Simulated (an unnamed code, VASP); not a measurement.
# TiTe2: VASP beside the unnamed code, part 2 of 2

One calculation is typed for both programs; each brings its own data sets. How far apart do they land? The cell is taken from a series of runs on this material, whose earlier steps may have relaxed, scaled, displaced or heated it; both programs get it as it stands.

VASP 6.6.1 and the unnamed code.

So far: Set-up; VASP: zone-centre phonons, PBE, pair 1.

**3. The unnamed code: zone-centre phonons, PBE, pair 1**

Level of this step: the unnamed code beside VASP: Kohn-Sham DFT, plane waves, PBE (unnamed code).

The unnamed code runs on its PAW soft_1 files.

The same cell, functional, mesh and smearing now go to the unnamed code, which takes its cutoff from its data sets.

input.yaml

```yaml
crystal:
  lattice:
    - [3.7539879042, 0.0, 0.0]
    - [-1.8769939521, 3.1535174239, 0.0]
    - [0.0, 0.0, 30.424]
  atoms:
    - { symbol: Ti, position: [0.0, 0.0, 0.328687878] }
    - { symbol: Te, position: [0.3359362933, 0.6718725866, 0.3867835021] }
    - { symbol: Te, position: [0.6640637067, 0.3281274134, 0.2705922539] }
  periodic: [true, true, false]
kpoints:
  mp_grid: { grid: [12, 12, 1] }
hamiltonian:
  xc: pbe
  pseudopotentials: { kind: paw, paw: { folder: soft_1 } }
scf:
  occupations: { method: methfessel_paxton, width: 0.2 }
output:
  eigenvalues: true
phonons:
  method: dfpt
```

Started as:

```
$ dft run input.yaml --threads 8 --pin off --max-ram 16384MiB --backend cpu --events-out ev --progress --plain --runs-dir out
```

Numbers of over 12 decimals in the logs are rounded to 6 here.

Output:

```text
Warning: crystal.symmetry: narrowed to the stabiliser of the run's FFT grids — unitary ops 4 → 2. A phonons.method: dfpt run fills in the rows of the dynamical matrix that it does not solve by its symmetry operations, which is exact only for operations that map its FFT grids onto themselves: filled in by any other, the frequencies could depend on the order in which like atoms are typed, or, by more than the grids' own error, on where the crystal sits among the grids' points. Excluded: 2 operations. The run can therefore solve more perturbations, solve them on more k-points, or both, and cost more. [rest of the remark cut]
Engine: dft, x86_64-unknown-linux-gnu
Pseudopotentials: kind: paw
Pseudopotential: Ti, paw, valence charge 12, recommended cutoff 420 eV (normal), soft_1/Ti.paw
Pseudopotential: Te, paw, valence charge 16, recommended cutoff 420 eV (normal), soft_1/Te.paw
Functional definition: PBE
  parameter kappa = 0.804
  parameter beta = 0.066725
  exchange = pbe_x(kappa = kappa, mu = beta*pi^2/3)
  correlation = pbe_c(beta = beta)
Crystal: 3 atoms, lattice volume = 360.167 Å³
Basis set: ecut = 420 eV, 7041 PW (Γ), exchange–correlation on 54×54×432 points (8 copies of the dense FFT grid, shifted against one another)
Bands: 27, of which v1, the nominal top of the filled ones, is band 22 counted from 1 (21 counted from 0)
Symmetry: 4 space group operations
k-points: 43 of 144 (irreducible under 2 space group operations, time reversal used)
Non-local potential: Ti, projectors of the file, l = 0: 3, l = 1: 2, l = 2: 3, l = 3: 1
Non-local potential: Te, projectors of the file, l = 0: 2, l = 1: 2, l = 2: 2, l = 3: 1
PAW form: soft (Blöchl's): semilocal exchange-correlation on the pseudo side does not see the compensation charge
PAW one-centre angular grid: Ti, 590 points (default); XC on 64 Gauss nodes
PAW one-centre angular grid: Te, 590 points (default); XC on 64 Gauss nodes
Initial density: superposition of atomic densities (neutral atoms: chi_scale 0, normalization atom)
Initial wavefunctions: pseudopotential atomic-orbital guess
Functional: x = pbe(κ = 0.804, μ = 0.219515), c = pbe(β = 0.066725)
SCF iter   1: F=—  HF=-16462.178232 eV  |F-HF|=—  |Δ(HF+E_count)|=         —  Δρ=1.31e-2  dr2=1.78e0  ethr=3.10e-3  ⟨swp⟩=13.5  Hψ=8013  notcnv=0
preconditioner: auto → LDOS  [metal: Δε(μ)=0.104 eV  Ē_g=6.275 eV  σ=0.200 eV  W_gap=0.39  n_scr=18 (ndim 8)  ℏωp=7.8 eV  f_vac=0.741  D(μ)=1.14/eV (n_scr^D=6)  β→1.0]
SCF iter   2: F=—  HF=-16462.803583 eV  |F-HF|=—  |Δ(HF+E_count)|=   6.25e-1  S|Δr|=    0.00e0  Δρ=1.69e-2  dr2=6.99e0  ethr=3.10e-3  ⟨swp⟩=5.0  Hψ=3228  notcnv=0  defer=1  recentre
SCF iter   3: F=—  HF=-16461.867703 eV  |F-HF|=—  |Δ(HF+E_count)|=   9.36e-1  S|Δr|=    0.00e0  Δρ=5.02e-3  dr2=2.65e-1  ethr=3.10e-3  ⟨swp⟩=5.1  Hψ=3551  notcnv=0  defer=1
SCF iter   4: F=—  HF=-16461.837657 eV  |F-HF|=—  |Δ(HF+E_count)|=   3.00e-2  S|Δr|=    0.00e0  Δρ=1.75e-3  dr2=1.65e-2  ethr=6.02e-4  ⟨swp⟩=2.7  Hψ=1921  notcnv=0  defer=1
SCF iter   5: F=—  HF=-16461.834801 eV  |F-HF|=—  |Δ(HF+E_count)|=   2.86e-3  S|Δr|=    0.00e0  Δρ=2.85e-4  dr2=5.11e-4  ethr=3.76e-5  ⟨swp⟩=3.3  Hψ=2091  notcnv=0  defer=1
SCF iter   6: F=—  HF=-16461.834902 eV  |F-HF|=—  |Δ(HF+E_count)|=   1.01e-4  S|Δr|=    0.00e0  Δρ=5.73e-5  dr2=5.33e-6  ethr=1.16e-6  ⟨swp⟩=3.1  Hψ=2406  notcnv=0  defer=1
SCF iter   7: F=—  HF=-16461.834923 eV  |F-HF|=—  |Δ(HF+E_count)|=   2.13e-5  S|Δr|=    0.00e0  Δρ=1.88e-5  dr2=1.51e-6  ethr=1.21e-8  ⟨swp⟩=3.7  Hψ=2889  notcnv=0  defer=1
SCF iter   8: F=—  HF=-16461.834992 eV  |F-HF|=—  |Δ(HF+E_count)|=   6.91e-5  S|Δr|=    0.00e0  Δρ=3.54e-6  dr2=6.20e-8  ethr=3.42e-9  ⟨swp⟩=3.3  Hψ=2464  notcnv=0  defer=1
SCF iter   9: F=—  HF=-16461.834992 eV  |F-HF|=—  |Δ(HF+E_count)|=   1.06e-7  S|Δr|=    0.00e0  Δρ=1.00e-6  dr2=3.96e-9  ethr=1.41e-10  ⟨swp⟩=3.1  Hψ=2436  notcnv=0  defer=1
SCF iter  10: F=—  HF=-16461.834992 eV  |F-HF|=—  |Δ(HF+E_count)|=   1.93e-9  S|Δr|=    0.00e0  Δρ=2.40e-7  dr2=1.73e-10  ethr=9.00e-12  ⟨swp⟩=3.1  Hψ=2470  notcnv=0  defer=1
SCF iter  11: F=—  HF=-16461.834992 eV  |F-HF|=—  |Δ(HF+E_count)|=   1.81e-9  S|Δr|=    0.00e0  Δρ=6.68e-8  dr2=1.42e-11  ethr=1.00e-12  ⟨swp⟩=3.4  Hψ=2598  notcnv=0  defer=1
SCF iter  12: F=-16461.834992 eV  HF=-16461.834992 eV  |F-HF|=4.00e-11  |Δ(HF+E_count)|=  8.84e-10  S|Δr|=    0.00e0  Δρ=1.40e-8  dr2=4.19e-13  ethr=1.00e-12  ⟨swp⟩=14.3  Hψ=8236  notcnv=0
SCF 1 converged in 12 iterations: F = -16461.834992 eV  dr2 = 4.19e-13
  greatest PAW one-centre occupation: 0.999 electrons in one spin orbital (limit 2), on the Ti atom at site 0 (counted from 0), in its partial waves of l = 0
DFPT response loops at Γ: preconditioner auto → none (partly filled bands, converged f_vac=0.748); β = 0.50; Broyden in place of MSR1
SCF converged after 12 iterations
Stability not checked: this state was not tested for a lower state beside it, because cold or Methfessel-Paxton smearing, or corrected tetrahedra, fill the levels in a way that the test cannot read (fill_not_monotonic; see scf.lower_state_search)
Free energy (F): -16461.834992 eV
Harris-Foulkes:  -16461.834992 eV  (|F-HF|=4.00e-11)
Internal energy: -16461.839485 eV  (E = F + TS)
E sigma→0 (E₀):  -16461.836116 eV
Entropy (-TS):   0.004493 eV (1.498 meV/atom)
Fermi energy:    -4.763085 eV
--- Per-component energies (eV) ---
  E_band       = -1326.629826
  E_kinetic    = 624.084288
  E_local      = -89540.923493  (includes V_loc(G=0)·N_el)
  E_nonlocal   = 193.366173
  E_hartree    = 44356.484298
  E_xc         = -360.595568
  E_vxc        = -348.674746  (∫ρ·V_xc dr)
  E_paw        = -10385.698023  (= ΣΔE_a)
  E_vpaw       = -967.450751  (= ΣTr[D̂ρ^β])
  E_aug_tail   = 0.000103  (compensation charges beyond the density's cutoff)
  E_ewald      = 38651.442737
  E_smearing   = 0.004493  (= −TS)
  E_closure    = 0.000000  (closes the sum)
  Σ components = -16461.834992   (vs F -16461.834992, Δ=0.00e0)
--- Band table (eV; the first three rows and the last of 43) ---
  k-point 0: bands = [... 18 lower, -6.2163, -6.0322, -4.3495, -4.3400, -4.2357, -3.5891, -3.3473, -1.3747, ... 1 higher]
  k-point 1: bands = [... 18 lower, -6.2095, -5.8609, -4.6806, -4.5955, -4.3024, -3.4908, -3.4340, -1.7371, ... 1 higher]
  k-point 2: bands = [... 18 lower, -6.2128, -5.8882, -5.6575, -5.0001, -4.3823, -3.5257, -3.2918, -2.3732, ... 1 higher]
  k-point 42: bands = [... 18 lower, -7.5008, -7.1635, -7.0780, -6.4629, -3.8011, -3.6529, -3.3489, -2.7600, ... 1 higher]
--- Phonons (Γ-DFPT): 9 representative perturbations + reference, on 43 of 144 k-points (Σ response iterations 41) ---
  ASR residual: 3.651e-5 → 0.000e0 eV/Å²; symmetrization residual: 1.669e-5 eV/Å²
  The last average, over the group as it would stand without the narrowing to the FFT grids, took up to 4.661e-6 eV/Å² of the zone centre's force constants
  ASR residual per site (eV/Å²): 2.29e-5 3.65e-5 3.17e-5
  Γ frequencies (cm⁻¹): 0.00 0.00 0.00 91.67 91.92 135.99 161.91 170.70 270.54
  non-analytic LO–TO correction: not included (Born effective charges unavailable; polar crystals: no LO–TO splitting at Γ)
```

Elapsed: 25 s, on 8 threads of AMD EPYC 9B45 (Zen 5), shared host; peak memory 2 GiB.

**4. Differences**

Known differences besides the potentials themselves: the unnamed code cuts the interaction across the vacuum, VASP repeats the sheet without a dipole correction; the data sets hold 44 valence electrons in the unnamed code (on its PAW soft_1 files) and 24 in VASP; the cutoff is 420 eV in the unnamed code and 500 eV in VASP. Total energies have different zeros and are not compared.

Compared:

```csv
quantity,unnamed code,VASP,difference
optical mode 1 (cm⁻¹),91.7,91.9,-0.21 %
optical mode 2 (cm⁻¹),91.9,91.9,+0.02 %
optical mode 3 (cm⁻¹),136.0,135.9,+0.03 %
optical mode 4 (cm⁻¹),161.9,162.9,-0.59 %
optical mode 5 (cm⁻¹),170.7,171.7,-0.56 %
optical mode 6 (cm⁻¹),270.5,270.9,-0.15 %
```

Modes are paired by rising frequency, not by their patterns, so a pair may set unlike modes beside each other; they are those without the splitting of longitudinal modes. Where the cell holds vacuum, a pressure given here is an average over it and none of the material.

**5. VASP: zone-centre phonons, PBE, pair 2**

Second derivatives magnify differences that forces hide, and they need a tight electronic threshold.

INCAR

```
SYSTEM = TiTe2
PREC = Accurate
ENCUT = 500
EDIFF = 1E-08
NELM = 120
ISMEAR = 1
SIGMA = 0.2
LREAL = .FALSE.
ALGO = Normal
GGA = PE
NBANDS = 18
LASPH = .TRUE.
LORBIT = 11
LWAVE = .FALSE.
LCHARG = .FALSE.
ISIF = 2
IBRION = 8
GGA_COMPAT = .FALSE.
NELMDL = -8
KPAR = 2
```

POSCAR

```
TiTe2
1.0
    3.7164480252      0.0000000000      0.0000000000
   -1.8582240126      3.2185384017      0.0000000000
    0.0000000000      0.0000000000     30.4240000000
Ti Te
1 2
Direct
    0.0000000000      0.0000000000      0.3286878780
    0.3333333333      0.6666666667      0.3864923681
    0.6666666667      0.3333333333      0.2708833879
```

KPOINTS

```
Automatic mesh
0
Gamma
12 12 1
0 0 0
```

The projector-augmented-wave data sets are Ti_sv and Te (PBE family, release 64).

Started as:

```
$ mpirun -np 2 vasp_std
```

Output:

```text
[... set-up lines as in an earlier step ...]
 entering main loop
       N       E                     dE             d eps       ncg     rms          rms(c)
DAV:   1     0.146521838946E+03    0.14652E+03   -0.99898E+03   852   0.941E+02
DAV:   2     0.708767234763E+00   -0.14581E+03   -0.14305E+03   902   0.220E+02
DAV:   3    -0.173630739214E+02   -0.18072E+02   -0.17936E+02  1260   0.701E+01
DAV:   4    -0.183509793868E+02   -0.98791E+00   -0.98352E+00   930   0.163E+01
[...]
DAV:  30    -0.161828440958E+02   -0.93786E-07   -0.40701E-10   592   0.162E-04    0.137E-04
DAV:  31    -0.161828441076E+02   -0.11781E-07    0.58312E-10   474   0.758E-05    0.379E-05
DAV:  32    -0.161828441139E+02   -0.62710E-08    0.63537E-10   428   0.494E-05
   1 F= -.16182844E+02 E0= -.16184185E+02  d E =0.402368E-02
 Linear response reoptimize wavefunctions to high precision
DAV:   1    -0.161828441179E+02   -0.40736E-08    0.66083E-10   556   0.352E-05
DAV:   2    -0.161828441179E+02    0.18190E-11    0.67476E-10   432   0.138E-05
 Linear response DOF=           4
 Linear response progress:
[...]
RMM:  12    -0.409000374545E-01    0.46733E-07    0.24020E-07  7142   0.298E-04    0.133E-05
RMM:  13    -0.409000548976E-01   -0.17443E-07   -0.12384E-07  7163   0.183E-04    0.858E-06
RMM:  14    -0.409000586154E-01   -0.37179E-08    0.30270E-08  7058   0.125E-04    0.316E-06
 first order change of Fermi-energy   0.30933E-03
 force on displaced ion       2 direction 1 :  -2.991  -0.001   0.000
 Linear response progress:
  Degree of freedom:   4/  4
       N       E                     dE             d eps       ncg     rms          rms(c)
RMM:   1    -0.829817994380E-01   -0.82982E-01    0.37001E-02  1597   0.125E+00
RMM:   2    -0.814097241038E-01    0.15721E-02   -0.48687E-03  1464   0.360E-01    0.120E-01
RMM:   3    -0.816049896098E-01   -0.19527E-03   -0.95465E-04  1344   0.210E-01    0.115E-01
RMM:   4    -0.815353408303E-01    0.69649E-04   -0.43914E-04  1346   0.161E-01    0.556E-02
[...]
RMM:  17    -0.816106546521E-01   -0.40228E-07   -0.93924E-08  1642   0.845E-05    0.534E-06
RMM:  18    -0.816106445494E-01    0.10103E-07   -0.13100E-07  1668   0.636E-05    0.517E-06
RMM:  19    -0.816106523183E-01   -0.77688E-08   -0.11395E-08  1719   0.475E-05    0.278E-06
 first order change of Fermi-energy   0.37388E+00
 force on displaced ion       2 direction 3 :   0.000   0.000  -6.952
 Linear response finished
```

OUTCAR, selected parts (step 5):

```text
  Total        0.4264032      0.4264032      0.0199003      0.0000000      0.0000000      0.0000000
  in kB        1.8772754      1.8772754      0.0876126      0.0000000      0.0000000      0.0000000
  external PRESSURE =       1.2807211 kB  Pullay stress =       0.0000000 kB

 POSITION                                       TOTAL-FORCE (eV/Angst)
 -----------------------------------------------------------------------------------
      0.00000      0.00000     10.00000         0.000000      0.000000     -0.000000
     -0.00000      2.14569     11.75864        -0.000000      0.000000      0.009005
      1.85822      1.07285      8.24136         0.000000     -0.000000     -0.009005
 -----------------------------------------------------------------------------------
    total drift:                               -0.000000     -0.000000     -0.000019

[... 2 further parts left out ...]
```

**6. The unnamed code: zone-centre phonons, PBE, pair 2**

The same cell, functional, mesh and smearing now go to the unnamed code, which takes its cutoff from its data sets.

The cell is taken from a series of runs on this material, whose earlier steps may have relaxed, scaled, displaced or heated it; both programs get it as it stands.

input.yaml, the sections that differ from step 3:

```yaml
crystal:
  lattice:
    - [3.7164480252, 0.0, 0.0]
    - [-1.8582240126, 3.2185384017, 0.0]
    - [0.0, 0.0, 30.424]
  atoms:
    - { symbol: Ti, position: [0.0, 0.0, 0.328687878] }
    - { symbol: Te, position: [0.3333333333, 0.6666666667, 0.3864923681] }
    - { symbol: Te, position: [0.6666666667, 0.3333333333, 0.2708833879] }
  periodic: [true, true, false]
# kpoints, hamiltonian, scf, output, phonons: as in step 3
```

Started as:

```
$ dft run input.yaml --threads 8 --pin off --max-ram 16384MiB --backend cpu --events-out ev --progress --plain --runs-dir out
```

Output:

```text
[...]
Crystal: 3 atoms, lattice volume = 363.918 Å³
Basis set: ecut = 420 eV, 7145 PW (Γ), exchange–correlation on 50×50×432 points (8 copies of the dense FFT grid, shifted against one another)
Bands: 27, of which v1, the nominal top of the filled ones, is band 22 counted from 1 (21 counted from 0)
Symmetry: 12 space group operations
[...]
k-point 2: bands = [... 18 lower, -6.1705, -5.9889, -5.7291, -4.9197, -4.4476, -3.5480, -3.2769, -2.4584, ... 1 higher]
  k-point 42: bands = [... 18 lower, -7.4690, -7.1164, -7.0837, -6.4739, -3.8773, -3.6970, -3.3287, -2.8173, ... 1 higher]
[...]
ASR residual: 1.457e-4 → 0.000e0 eV/Å²; symmetrization residual: 6.813e-5 eV/Å²
[...]
ASR residual per site (eV/Å²): 1.46e-4 8.37e-5 6.52e-5
  Γ frequencies (cm⁻¹): 0.00 0.00 0.00 92.01 92.01 135.25 163.82 163.82 267.69
[...]
[key lines of the parts left out:]
SCF converged after 12 iterations
Free energy (F): -16461.846453 eV
Fermi energy:    -4.793459 eV
```

Elapsed: 19 s, on 8 threads of AMD EPYC 9B45 (Zen 5), shared host; peak memory 2 GiB.

**7. Comparison**

What differs besides the data sets and the points named for the pairs above, as far as they apply: the data sets hold 44 valence electrons in the unnamed code (on its PAW soft_1 files) and 24 in VASP. Total energies have different zeros and are not compared.

Both answers:

```csv
quantity,unnamed code,VASP,difference
optical mode 1 to 2 (cm⁻¹),92.0,92.1,-0.15 %
optical mode 3 (cm⁻¹),135.2,135.2,+0.05 %
optical mode 4 to 5 (cm⁻¹),163.8,165.0,-0.70 %
optical mode 6 (cm⁻¹),267.7,268.0,-0.10 %
```

Modes are paired by rising frequency, not by their patterns, so a pair may set unlike modes beside each other; they are those without the splitting of longitudinal modes. Where the cell holds vacuum, a pressure given here is an average over it and none of the material.

**8. What came out**

```json
{
  "r.m.s. difference of the optical zone-centre modes, each program's sorted by frequency (zone-centre phonons, PBE, pair 1)": "0.58 cm⁻¹",
  "difference in optical mode 4 (zone-centre phonons, PBE, pair 1)": "-0.6 %",
  "r.m.s. difference of the optical zone-centre modes, each program's sorted by frequency (zone-centre phonons, PBE, pair 2)": "0.68 cm⁻¹",
  "difference in optical mode 4 to 5 (zone-centre phonons, PBE, pair 2)": "-0.7 %"
}
```

**Reading.** The r.m.s. difference of the optical zone-centre modes, each program's sorted by frequency is 0.58 cm⁻¹ (zone-centre phonons, PBE, pair 1). The data sets hold unlike numbers of valence electrons (44 in the unnamed code and 24 in VASP), so part of the differences may come from the potentials. Among the rows given in per cent, the largest difference of the zone-centre phonons, PBE, pair 1 pair is in optical mode 4, -0.6 %. Among the rows given in per cent, the largest difference of the zone-centre phonons, PBE, pair 2 pair is in optical mode 4 to 5, -0.7 %. How closely two codes agree says nothing of how well the functional describes the real material.

[Lines on the potential files, build, host, timing and source positions are cut from VASP's logs without a mark.]

[Logs are printed without paths, hosts, clocks, repeated set-up lines and the standing remarks that a program may print on its own settings, such as how far it seeks lower states.]

[Hosts, paths, dates, database ids (printed as entryN), source tags and the programs' standing remarks are cut or masked in the printed files.]

[VASP runs that did not converge can be left out without a line of their own.]
